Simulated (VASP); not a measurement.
Level of theory: PBEsol GGA, VASP's PBE PAW potentials (set 64) (plane waves; VASP 6.6.1).

A VASP calculation is set up with these files.

### POSCAR
```
Au
2.8049920
 -0.5773502092   0.5773502092   0.5773502092
  0.5773502092  -0.5773502092   0.5773502092
  0.5773502092   0.5773502092  -0.5773502092
Au
1
Cart
  0.0000000000   0.0000000000   0.0000000000
```

### INCAR
```
LORBIT=11   ! lm-projected
LCHARG=.FALSE.
LREAL=.FALSE.   ! projection in real space or not
GGA=PS   ! PBEsol
ENCUT=400   ! plane-wave cut-off (eV)
LMAXMIX=6   ! l cut-off of mixed one-centre charges
LWAVE=.FALSE.
SYSTEM=Au
ISMEAR=0
SIGMA=0.05
PREC=Accurate
LASPH=.TRUE.   ! aspherical one-centre terms
ALGO=Normal
EDIFF=1E-7   ! SCF stop (eV)
ICHARG=11
NELM=100
```

File KPOINTS:
```
k-points along high-symmetry lines
15
Line-mode
Reciprocal
  0.000000   0.000000   0.000000 ! GAMMA
  0.500000  -0.500000   0.500000 ! H

  0.500000  -0.500000   0.500000 ! H
  0.000000   0.000000   0.500000 ! N

  0.000000   0.000000   0.500000 ! N
  0.000000   0.000000   0.000000 ! GAMMA

  0.000000   0.000000   0.000000 ! GAMMA
  0.250000   0.250000   0.250000 ! P

  0.250000   0.250000   0.250000 ! P
  0.500000  -0.500000   0.500000 ! H

  0.250000   0.250000   0.250000 ! P
  0.000000   0.000000   0.500000 ! N
```

POTCAR, in this order: Au (PBE.64 set). Program: vasp_std. Read from the step before: CHGCAR.

What VASP printed:

File OUTCAR:
```
 ion  position               nearest neighbor table
   1  0.000  0.000  0.000-
  LATTYP: Found a body centered cubic cell.
 ALAT       =     3.2389254358
 Subroutine PRICEL returns:
 Original cell was already a primitive cell.
 Subroutine GETGRP returns: Found 48 space group operations
The static configuration has the point symmetry O_h .
The dynamic configuration has the point symmetry O_h .
 Subroutine INISYM returns: Found 48 space group operations
   k-points           NKPTS =     90   k-points in BZ     NKDIM =     90   number of bands    NBANDS=      9
   number of dos      NEDOS =    301   number of ions     NIONS =      1
   total plane-waves  NPLWV =   5832
   dimension x,y,z NGX =    18 NGY =   18 NGZ =   18
   dimension x,y,z NGXF=    36 NGYF=   36 NGZF=   36
   ions per type =               1
   PREC   = accura    normal or accurate (medium, high low for compatibility)
   ISTART =      0    job   : 0-new  1-cont  2-samecut
   ICHARG =     11    charge: 1-file 2-atom 10-const
   ISPIN  =      1    spin polarized calculation?
   LNONCOLLINEAR =      F non collinear calculations
   LSORBIT =      F    spin-orbit coupling
   INIWAV =      1    electr: 0-lowe 1-rand  2-diag
   ENCUT  =  400.0 eV  29.40 Ry    5.42 a.u.   4.57  4.57  4.57*2*pi/ulx,y,z
   NELM   =    100;   NELMIN=  2; NELMDL= -5     # of ELM steps
...
```

File OSZICAR:
```
       N       E                     dE             d eps       ncg     rms          rms(c)
DAV:   1     0.334636909730E+02    0.33464E+02   -0.49972E+03  1884   0.858E+02
DAV:   2    -0.348023033083E+01   -0.36944E+02   -0.33357E+02  1722   0.172E+02
DAV:   3    -0.374607224986E+01   -0.26584E+00   -0.26556E+00  1823   0.148E+01
DAV:   4    -0.374684302984E+01   -0.77078E-03   -0.77077E-03  1706   0.861E-01
DAV:   5    -0.374684912011E+01   -0.60903E-05   -0.60904E-05  1765   0.777E-02
DAV:   6    -0.374684917782E+01   -0.57709E-07   -0.56907E-07  1743   0.715E-03
   1 F= -.37468492E+01 E0= -.37466416E+01  d E =-.415216E-03
```

OUTCAR:
```
 val. band max:       10.3303409325   @ k =   0.1786   0.1786   0.1786

 cond. band min:      10.4075916029   @ k =   0.0714   0.0714   0.4286



 k-point     1 :       0.0000    0.0000    0.0000
  band No.  band energies     occupation
      1      -0.6124      2.00000
      2       4.4550      2.00000
      3       4.4550      2.00000
      4       4.4550      2.00000
      5       6.4167      2.00000
      6       6.4167      2.00000
      7      25.8302      0.00000
      8      25.8302      0.00000
      9      25.8302      0.00000

 k-point     2 :       0.0357   -0.0357    0.0357
  band No.  band energies     occupation
      1      -0.5174      2.00000
      2       4.4582      2.00000
      3       4.4582      2.00000
      4       4.4886      2.00000
      5       6.3565      2.00000
      6       6.4394      2.00000
      7      25.7566      0.00000
      8      25.9518      0.00000
      9      25.9518      0.00000

 k-point     3 :       0.0714   -0.0714    0.0714
  band No.  band energies     occupation
      1      -0.2363      2.00000
      2       4.4712      2.00000
      3       4.4712      2.00000
      4       4.5882      2.00000
      5       6.1811      2.00000
      6       6.5040      2.00000
      7      25.5717      0.00000
      8      26.2867      0.00000
      9      26.2867      0.00000

 k-point     4 :       0.1071   -0.1071    0.1071
  band No.  band energies     occupation
      1       0.2186      2.00000
      2       4.5035      2.00000
      3       4.5035      2.00000
      4       4.7509      2.00000
      5       5.9047      2.00000
      6       6.6010      2.00000
      7      25.3497      0.00000
      8      26.7038      0.00000
      9      26.7373      0.00000

 k-point     5 :       0.1429   -0.1429    0.1429
  band No.  band energies     occupation
      1       0.8230      2.00000
      2       4.5685      2.00000
      3       4.5685      2.00000
      4       4.9713      2.00000
...
```

The density is held fixed in this step, so its total energy and stress have no physical meaning. This crystal is a metal: the printed valence maximum and conduction minimum are only the levels nearest the Fermi level at the sampled k-points, not the edges of a gap. Unless said otherwise, spin-orbit coupling is left out, though it shifts the bands of the heavy elements here.

The structure was generated: Au was put into the bcc type (Im-3m), which need not be its known phase. It was relaxed first.
